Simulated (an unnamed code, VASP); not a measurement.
# HfGe in two plane-wave programs

Wanted: the spread between two codes on one cell, functional and k mesh. The cell is invented: As first built, before any earlier steps moved the atoms (in the runner's words): it takes the Zr structure with all of its atoms replaced by other elements, volume scaled by an estimate. It may not be a known or stable phase. The cell is taken from a series of VASP runs on this material, whose earlier steps may have relaxed, scaled or displaced it; both programs get it as it stands.

Calculated with the unnamed code; plane waves, with VASP 6.6.1 beside it; band structure at PBE and electric field gradients at PBE.

### Step 1. The starting structure

The structure is orthorhombic, space group Cmmm (No. 65). Conventional cell: a = 3.939 Å, b = 4.975 Å, c = 3.837 Å, α = 90.00°, β = 90.00°, γ = 90.00°. Nearest to Hf lie 4 Ge at 2.75 Å. Ge has 4 Hf at 2.75 Å nearest. As first built, before any earlier steps moved the atoms (in the runner's words): sites of the Zr structure (space group 229) filled with other elements, volume scaled by an estimate. Farther neighbours are not listed.

### Step 2. VASP: band structure, PBE

With cell and atoms fixed, the geometry can't cause a difference; cores, projectors, grids and the points listed under the comparison can.

Lines of VASP's logs that name or quote its potential files are left out.

The input, INCAR:

```
SYSTEM = HfGe
PREC = Accurate
ENCUT = 410
EDIFF = 1E-06
NELM = 100
ISMEAR = 0
SIGMA = 0.05
LREAL = .FALSE.
ALGO = Normal
GGA = PE
NBANDS = 24
LORBIT = 11
LWAVE = .FALSE.
LCHARG = .FALSE.
```

The input, POSCAR:

```
HfGe
1.0
    1.9695974400     -2.4874511500      0.0000000000
    1.9695974400      2.4874511500      0.0000000000
    0.0000000000      0.0000000000      3.8373207900
Hf Ge
1 1
Direct
    0.5000000000      0.5000000000      0.0000000000
    0.0000000000      0.0000000000      0.5000000000
```

The input, KPOINTS:

```
Automatic mesh
0
Gamma
7 7 6
0 0 0
```

The input, KPOINTS_OPT:

```
Line mode
16
Line-mode
Reciprocal
  0.00000000   0.00000000   0.00000000 GAMMA
  0.40674216   0.40674216   0.00000000 X

  0.40674216   0.40674216   0.00000000 X
  0.00000000   0.50000000   0.00000000 S

  0.00000000   0.50000000   0.00000000 S
  0.00000000   0.50000000   0.50000000 R

  0.00000000   0.50000000   0.50000000 R
  0.40674216   0.40674216   0.50000000 A

  0.40674216   0.40674216   0.50000000 A
  0.00000000   0.00000000   0.50000000 Z

  0.00000000   0.00000000   0.50000000 Z
  0.00000000   0.00000000   0.00000000 GAMMA

  0.00000000   0.00000000   0.00000000 GAMMA
 -0.50000000   0.50000000   0.00000000 Y

 -0.50000000   0.50000000   0.00000000 Y
 -0.40674216   0.59325784   0.00000000 X1

 -0.40674216   0.59325784   0.00000000 X1
 -0.40674216   0.59325784   0.50000000 A1

 -0.40674216   0.59325784   0.50000000 A1
 -0.50000000   0.50000000   0.50000000 T

 -0.50000000   0.50000000   0.50000000 T
 -0.50000000   0.50000000   0.00000000 Y

  0.00000000   0.00000000   0.50000000 Z
 -0.50000000   0.50000000   0.50000000 T
```

Potentials, in the order of the species: Hf_pv and Ge_d (PBE family, release 64).

Command:

```sh
mpirun -np 1 vasp_std
```

Numbers of over 12 decimals in the logs are rounded to 6 here.

Log:

```text
[banner, memory and clock lines left out]
running    1 mpi-ranks, on    1 nodes
 distrk:  each k-point on    1 cores,    1 groups
 distr:  one band on    1 cores,    1 groups

 POSCAR found type information on POSCAR HfGe
 POSCAR found :  2 types and       2 ions
 LDA part: xc-table for (Slater+PW92), standard interpolation
 POSCAR, INCAR and KPOINTS ok, starting setup
 FFT: planning ... GRIDC
 FFT: planning ... GRID_SOFT
 FFT: planning ... GRID
 WAVECAR not read
 entering main loop
       N       E                     dE             d eps       ncg     rms          rms(c)
DAV:   1     0.133755868391E+03    0.13376E+03   -0.10339E+04  3888   0.196E+03
DAV:   2    -0.303891852338E+00   -0.13406E+03   -0.12701E+03  3384   0.453E+02
DAV:   3    -0.156789659416E+02   -0.15375E+02   -0.15279E+02  3808   0.803E+01
DAV:   4    -0.159897877620E+02   -0.31082E+00   -0.31074E+00  3432   0.120E+01
DAV:   5    -0.159931898984E+02   -0.34021E-02   -0.34021E-02  3696   0.146E+00    0.406E+01
DAV:   6    -0.154392984105E+02    0.55389E+00   -0.97607E-01  4280   0.441E+00    0.265E+01
DAV:   7    -0.153807015434E+02    0.58597E-01   -0.39448E-01  3824   0.513E+00    0.260E+00
DAV:   8    -0.153663423012E+02    0.14359E-01   -0.45807E-02  3288   0.122E+00    0.722E-01
DAV:   9    -0.153657715453E+02    0.57076E-03   -0.53100E-03  4264   0.682E-01    0.383E-01
DAV:  10    -0.153657411310E+02    0.30414E-04   -0.15291E-04  3288   0.755E-02    0.123E-01
DAV:  11    -0.153657440263E+02   -0.28953E-05   -0.10785E-05  4216   0.339E-02    0.144E-02
DAV:  12    -0.153657438782E+02    0.14817E-06   -0.55807E-07  2200   0.612E-03
   1 F= -.15365744E+02 E0= -.15365441E+02  d E =-.606023E-03
 Start KPOINTS_OPT (optional k-point list driver)
k-point batch [1-64\192]
       N       E                     dE             ncg
DAV:   1    -0.957092902798E+04   -0.56153E+05     3848
DAV:   2    -0.184407836888E+05   -0.88699E+04     3472
DAV:   3    -0.194112575718E+05   -0.97047E+03     3736
DAV:   4    -0.194312076087E+05   -0.19950E+02     3328
DAV:   5    -0.194314343999E+05   -0.22679E+00     3632
DAV:   6    -0.194314389967E+05   -0.45968E-02     3464
DAV:   7    -0.194314391203E+05   -0.12361E-03     3712
DAV:   8    -0.194314391239E+05   -0.35836E-05     2648
DAV:   9    -0.194314391242E+05   -0.34461E-06     2248
[...]
k-point batch [129-192\192]
       N       E                     dE             ncg
DAV:   1    -0.943708376097E+04   -0.66945E+05     3800
DAV:   2    -0.184249371967E+05   -0.89879E+04     3384
DAV:   3    -0.194451152099E+05   -0.10202E+04     3768
DAV:   4    -0.194668414037E+05   -0.21726E+02     3344
DAV:   5    -0.194670760777E+05   -0.23467E+00     3688
DAV:   6    -0.194670807082E+05   -0.46305E-02     3464
DAV:   7    -0.194670808280E+05   -0.11974E-03     3752
DAV:   8    -0.194670808313E+05   -0.32973E-05     2496
DAV:   9    -0.194670808316E+05   -0.32333E-06     2328
```

From OUTCAR (step 2):

```text
ion  position               nearest neighbor table
   1  0.500  0.500  0.000-   2 2.75   2 2.75   2 2.75   2 2.75   2 3.14   2 3.14   2 3.14   2 3.14

  LATTYP: Found a base centered orthorhombic cell.
 ALAT       =     3.9391948800
 B/A-ratio  =     1.2629236307
 C/A-ratio  =     0.9741383473

 Subroutine GETGRP returns: Found  8 space group operations
 (whereof  8 operations were pure point group operations)

The static configuration has the point symmetry D_2h.

 Found     64 irreducible k-points:

   k-points           NKPTS =     64   k-points in BZ     NKDIM =     64   number of bands    NBANDS=     24

   dimension x,y,z NGX =    24 NGY =   24 NGZ =   28
   dimension x,y,z NGXF=    48 NGYF=   48 NGZF=   56

   ENCUT  =  410.0 eV  30.13 Ry    5.49 a.u.   5.24  5.24  6.34*2*pi/ulx,y,z

   NELECT =      24.0000    total number of electrons

 k-points in reciprocal lattice and weights: Automatic mesh
   0.00000000  0.00000000  0.00000000       0.003
   0.14285714  0.00000000  0.00000000       0.014
   0.28571429 -0.00000000  0.00000000       0.014
   0.42857143  0.00000000  0.00000000       0.014
   0.14285714  0.14285714  0.00000000       0.007
   0.28571429  0.14285714  0.00000000       0.014
   0.42857143  0.14285714  0.00000000       0.014
  -0.42857143  0.14285714  0.00000000       0.014
  -0.28571429  0.14285714  0.00000000       0.014
[...]
0.42857143  0.42857143  0.50000000       0.007
  -0.42857143  0.42857143  0.50000000       0.007

 average (electrostatic) potential at core
       1 -35.9735       2 -72.3346

 E-fermi :   6.4925

 k-point     1 :       0.0000    0.0000    0.0000
  band No.  band energies     occupation
    ...
      8     -17.6276      2.00000
      9      -5.0413      2.00000
     10       4.3323      2.00000
     11       5.5879      2.00000
     12       6.0350      2.00000
     13       9.2902      0.00000
     14       9.6745      0.00000
     15       9.6897      0.00000
     16      10.4330      0.00000
     17      10.4357      0.00000
    ...

 k-point     2 :       0.1429    0.0000    0.0000
  band No.  band energies     occupation
    ...
      8     -17.6256      2.00000
      9      -4.6757      2.00000
     10       4.6310      2.00000
     11       5.2301      2.00000
     12       5.5042      2.00000
     13       8.2205      0.00000
     14       9.0182      0.00000
     15       9.8710      0.00000
     16      10.4959      0.00000
     17      11.5570      0.00000
    ...

 k-point     3 :       0.2857   -0.0000    0.0000
  band No.  band energies     occupation
    ...
      8     -17.6196      2.00000
      9      -3.6417      2.00000
     10       3.1981      2.00000
     11       4.6544      2.00000
     12       5.1077      2.00000
     13       8.1466      0.00000
     14       9.1543      0.00000
     15       9.9888      0.00000
     16      11.7569      0.00000
     17      12.3234      0.00000
    ...

  Total        0.0106160      0.0104886      0.0003937      0.0000000      0.0000000      0.0000000
  in kB        0.4523581      0.4469282      0.0167746      0.0000000      0.0000000      0.0000000
  external PRESSURE =       0.3053537 kB  Pullay stress =       0.0000000 kB

  energy-cutoff  :      410.00
  volume of cell :       37.60
      direct lattice vectors                 reciprocal lattice vectors
     1.969597440 -2.487451150  0.000000000     0.253858981 -0.201008973  0.000000000
     1.969597440  2.487451150  0.000000000     0.253858981  0.201008973  0.000000000
     0.000000000  0.000000000  3.837320790     0.000000000  0.000000000  0.260598489

 POSITION                                       TOTAL-FORCE (eV/Angst)
 -----------------------------------------------------------------------------------
      1.96960      0.00000      0.00000        -0.000000      0.000000      0.000000
      0.00000      0.00000      1.91866         0.000000     -0.000000      0.000000
 -----------------------------------------------------------------------------------
    total drift:                               -0.000000     -0.000000     -0.000000

  FREE ENERGIE OF THE ION-ELECTRON SYSTEM (eV)
  ---------------------------------------------------
  free  energy   TOTEN  =       -15.3657438782 eV

  energy  without entropy=      -15.3651378552  energy(sigma->0) =      -15.36544087

 total charge
# of ion       s       p       d       tot
------------------------------------------
    1        0.305   6.370   1.654   8.329
    2        1.153   1.258  10.021  12.432
--------------------------------------------------
tot          1.458   7.628  11.675  20.761

[... 3 further parts left out ...]
```

Spin-orbit coupling is off here; with elements this heavy it splits and shifts levels by tenths of an eV or more. Harder data sets than Hf_pv exist (the GW ones), and pressures, volumes and forces can shift noticeably with them.

### Step 3. The unnamed code: band structure, PBE

The unnamed code runs on its default PAW (the set named soft_2) files.

The same cell, functional, mesh and smearing now go to the unnamed code, which takes its cutoff from its data sets.

The input, input.yaml:

```yaml
crystal:
  lattice:
    - [1.96959744, -2.48745115, 0.0]
    - [1.96959744, 2.48745115, 0.0]
    - [0.0, 0.0, 3.83732079]
  atoms:
    - { symbol: Hf, position: [0.5, 0.5, 0.0] }
    - { symbol: Ge, position: [0.0, 0.0, 0.5] }
hamiltonian:
  xc: pbe
  pseudopotentials: { kind: paw }
kpoints:
  mp_grid: { grid: [7, 7, 6] }
  band_path:
    path:
      - [0.0, 0.0, 0.0]
      - [0.1627, 0.1627, 0.0]
      - [0.35251, 0.35251, 0.0]
      - [0.32539, 0.42539, 0.0]
      - [0.13558, 0.46891, 0.0]
      - [0.0, 0.5, 0.0]
      - [0.0, 0.5, 0.23333]
      - [0.0, 0.5, 0.46667]
      - [0.10846, 0.47513, 0.5]
      - [0.29828, 0.43161, 0.5]
      - [0.37963, 0.37963, 0.5]
      - [0.18981, 0.18981, 0.5]
      - [0.0, 0.0, 0.5]
      - [0.0, 0.0, 0.33333]
      - [0.0, 0.0, 0.1]
      - [-0.06667, 0.06667, 0.0]
      - [-0.3, 0.3, 0.0]
      - [-0.5, 0.5, 0.0]
      - [-0.4627, 0.5373, 0.0]
      - [-0.41918, 0.58082, 0.0]
      - [-0.40674, 0.59326, 0.1]
      - [-0.40674, 0.59326, 0.33333]
      - [-0.40674, 0.59326, 0.5]
      - [-0.45026, 0.54974, 0.5]
      - [-0.49378, 0.50622, 0.5]
      - [-0.5, 0.5, 0.36667]
      - [-0.5, 0.5, 0.13333]
      - [-0.03333, 0.03333, 0.5]
      - [-0.26667, 0.26667, 0.5]
      - [-0.5, 0.5, 0.5]
    npoints: 1
scf:
  occupations: { method: gaussian, width: 0.05 }
  n_extra_bands: 7
output:
  forces: true
  stress: true
  eigenvalues: true
```

Command:

```sh
dft run input.yaml --threads 2 --pin off --max-ram 4608MiB --backend cpu --events-out ev --progress --plain --runs-dir out
```

Log:

```text
scf.n_extra_bands = 7 over 20 filled bands (N_el = 40.0): the run solves 27 bands
Engine: dft, aarch64-unknown-linux-gnu
Pseudopotentials: kind: paw
Pseudopotential: Hf, paw, valence charge 26, recommended cutoff 420 eV (normal), Hf.paw
Pseudopotential: Ge, paw, valence charge 14, recommended cutoff 420 eV (normal), Ge.paw
Functional definition: PBE
  parameter kappa = 0.804
  parameter beta = 0.066725
  exchange = pbe_x(kappa = kappa, mu = beta*pi^2/3)
  correlation = pbe_c(beta = beta)
Crystal: 2 atoms, lattice volume = 37.600 Å³
Basis set: ecut = 420 eV, 751 PW (Γ), exchange–correlation on 48×48×54 points (8 copies of the dense FFT grid, shifted against one another)
Bands: 27, of which v1, the nominal top of the filled ones, is band 20 counted from 1 (19 counted from 0)
Symmetry: 8 space group operations
Space group: Cmmm (ITA 65), of the structure as read, at distance tolerance 3.4e-5 Å
k-points: 64 of 294
Non-local potential: Hf, projectors of the file, l = 0: 3, l = 1: 2, l = 2: 2, l = 3: 3
Non-local potential: Ge, projectors of the file, l = 0: 2, l = 1: 2, l = 2: 3, l = 3: 1
PAW form: soft (Blöchl's): semilocal exchange-correlation on the pseudo side does not see the compensation charge
PAW one-centre angular grid: Hf, 590 points (default); XC on 64 Gauss nodes
PAW one-centre angular grid: Ge, 590 points (default); XC on 64 Gauss nodes
Initial density: superposition of atomic densities (neutral atoms: chi_scale 0, normalization atom), corrected by the library's trained network
Initial wavefunctions: pseudopotential atomic-orbital guess
Functional: x = pbe(κ = 0.804, μ = 0.219515), c = pbe(β = 0.066725)
SCF iter   1: F=—  HF=-20017.261204 eV  |F-HF|=—  |Δ(HF+E_count)|=         —  Δρ=3.84e-3  dr2=6.00e-3  ethr=1.77e-3  ⟨swp⟩=5.2  Hψ=6343  notcnv=0  defer=25
preconditioner: auto → none  [insulator: Δε(μ)=0.072 eV  Ē_g=21.584 eV  σ=0.050 eV  W_gap=0.69  n_scr=16 (ndim 8)  ℏωp=37.3 eV  f_vac=0.000  D(μ)=0.44/eV (n_scr^D=0)  ε∞_Penn≈4.0]
SCF iter   2: F=—  HF=-20017.260100 eV  |F-HF|=—  |Δ(HF+E_count)|=   1.10e-3  Δρ=1.66e-3  dr2=7.66e-4  ethr=1.50e-5  ⟨swp⟩=2.0  Hψ=2403  notcnv=0  defer=44
SCF iter   3: F=—  HF=-20017.260104 eV  |F-HF|=—  |Δ(HF+E_count)|=   3.34e-6  Δρ=2.98e-4  dr2=1.63e-5  ethr=1.92e-6  ⟨swp⟩=2.0  Hψ=1871  notcnv=0  defer=44
SCF iter   4: F=—  HF=-20017.260079 eV  |F-HF|=—  |Δ(HF+E_count)|=   2.48e-5  Δρ=9.85e-5  dr2=1.85e-6  ethr=4.08e-8  ⟨swp⟩=2.0  Hψ=2889  notcnv=0  defer=44
SCF iter   5: F=—  HF=-20017.260078 eV  |F-HF|=—  |Δ(HF+E_count)|=   5.93e-7  Δρ=2.61e-5  dr2=1.21e-7  ethr=4.63e-9  ⟨swp⟩=2.0  Hψ=2906  notcnv=0  defer=44
SCF iter   6: F=-20017.260078 eV  HF=-20017.260078 eV  |F-HF|=6.61e-9  |Δ(HF+E_count)|=   2.86e-8  Δρ=6.26e-6  dr2=7.54e-9  ethr=2.50e-10  ⟨swp⟩=7.9  Hψ=7066  notcnv=0
SCF 1 converged in 6 iterations: F = -20017.260078 eV  dr2 = 7.54e-9
  greatest PAW one-centre occupation: 0.998 electrons in one spin orbital (limit 2), on the Ge atom at site 1 (counted from 0), in its partial waves of l = 2
NSCF: frozen V_eff on 30 k-points
SCF converged after 6 iterations
Free energy (F): -20017.260078 eV
Harris-Foulkes:  -20017.260078 eV  (|F-HF|=6.61e-9)
Internal energy: -20017.259484 eV  (E = F + TS)
E sigma→0 (E₀):  -20017.259781 eV
Entropy (-TS):   -0.000594 eV (-0.297 meV/atom)
Fermi energy:    17.581350 eV
--- Per-component energies (eV) ---
  E_band       = -47.077484
  E_kinetic    = 536.291207
  E_local      = -7179.815490  (includes V_loc(G=0)·N_el)
  E_nonlocal   = -826.740095
  E_hartree    = 3321.213907
  E_xc         = -376.456848
  E_vxc        = -332.079237  (∫ρ·V_xc dr)
  E_paw        = -8946.071183  (= ΣΔE_a)
  E_vpaw       = 1112.839376  (= ΣTr[D̂ρ^β])
  E_aug_tail   = 0.000278  (compensation charges beyond the density's cutoff)
  E_ewald      = -6545.681261
  E_smearing   = -0.000594  (= −TS)
  E_closure    = -0.000000  (closes the sum)
  Σ components = -20017.260078   (vs F -20017.260078, Δ=0.00e0)
--- Forces (eV/Å), atoms counted from 1 ---
  atom   1  Hf     0.00000000     0.00000000     0.00000000
  atom   2  Ge     0.00000000     0.00000000     0.00000000
  max |Σ_I F_I| component: 3.94e-31 eV/Å
--- Stress (GPa, compression-positive) ---
        0.552543       0.000000       0.000000
        0.000000       0.656403       0.000000
        0.000000       0.000000       0.588710
  P = ⅓ Tr σ = 0.5992 GPa (5.992 kbar)
--- Band table (eV; the first three rows and the last of 64) ---
  k-point 0: bands = [... 16 lower, 6.0435, 15.4130, 16.6624, 17.1346, 20.3671, 20.7678, 20.7733, 21.5162, ... 3 higher]
  k-point 1: bands = [... 16 lower, 6.3700, 14.0290, 16.7452, 17.9605, 18.7659, 20.6248, 20.8654, 22.5564, ... 3 higher]
  k-point 2: bands = [... 16 lower, 7.2243, 12.0138, 16.9234, 17.6466, 19.1017, 19.9862, 21.0549, 23.6527, ... 3 higher]
  k-point 63: bands = [... 16 lower, 10.9574, 13.3584, 13.8076, 14.3165, 19.3793, 21.2021, 21.3096, 22.3251, ... 3 higher]
```

Run time: 2.5 s. Hardware: 2 threads of Arm Neoverse V2, shared host; peak memory 0.35 GiB.

### Step 4. Side by side

Known differences besides the potentials themselves: the data sets hold 40 valence electrons in the unnamed code (default PAW (the set named soft_2) files) and 24 in VASP; the cutoff is 420 eV in the unnamed code and 410 eV in VASP; VASP leaves aspherical gradient terms in its spheres out (LASPH is not set), the unnamed code keeps them. Total energies have different zeros and are not compared.

Compared:

```tsv
quantity	unnamed code	VASP	difference
pressure (GPa)	0.60	0.03	+0.57
```

Levels from 3 eV below to 2 eV above the Fermi level differ by 8 meV r.m.s. and 18 meV at most; each VASP level is matched to the nearest of the unnamed code, which flatters the figure a little.

(Continued in part 2 of 2.)

[Lines on the potential files, build, host, timing and source positions are cut from VASP's logs without a mark.]

[Logs are printed without paths, hosts, clocks, repeated set-up lines and the standing remarks that a program may print on its own settings, such as how far it seeks lower states.]

[Hosts, paths, dates, database ids (printed as entryN), source tags and the programs' standing remarks are cut or masked in the printed files.]
